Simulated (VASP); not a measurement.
Here is the system:

```xyz
3
Lattice="0.0000 3.1642 3.1958 3.1958 0.0000 3.1958 3.1958 3.1642 0.0000" Properties=species:S:1:pos:R:3 pbc="T T T"
Mg     1.5979     1.5821     1.5979
Mg     4.7937     4.7463     4.7937
Si     6.3916     6.3284     6.3916
```

Level of theory: r2SCAN meta-GGA, VASP's PBE PAW potentials (set 64) (plane waves; VASP 6.6.1). Numerical set-up: 480 eV cut-off, 6×6×6 Γ-centred mesh, Gaussian smearing of 0.050 eV, potentials Mg Si.

Q: Give the stress tensor in GPa (positive for a compressed cell).

A: 
```
-1.49   0.00   0.00
 0.00  -0.47   0.00
 0.00   0.00  -1.49
```
The pressure is its mean diagonal, -1.15 GPa.

The compound is Mg2Si in the antifluorite structure. This cell was strained or had an atom moved on purpose.
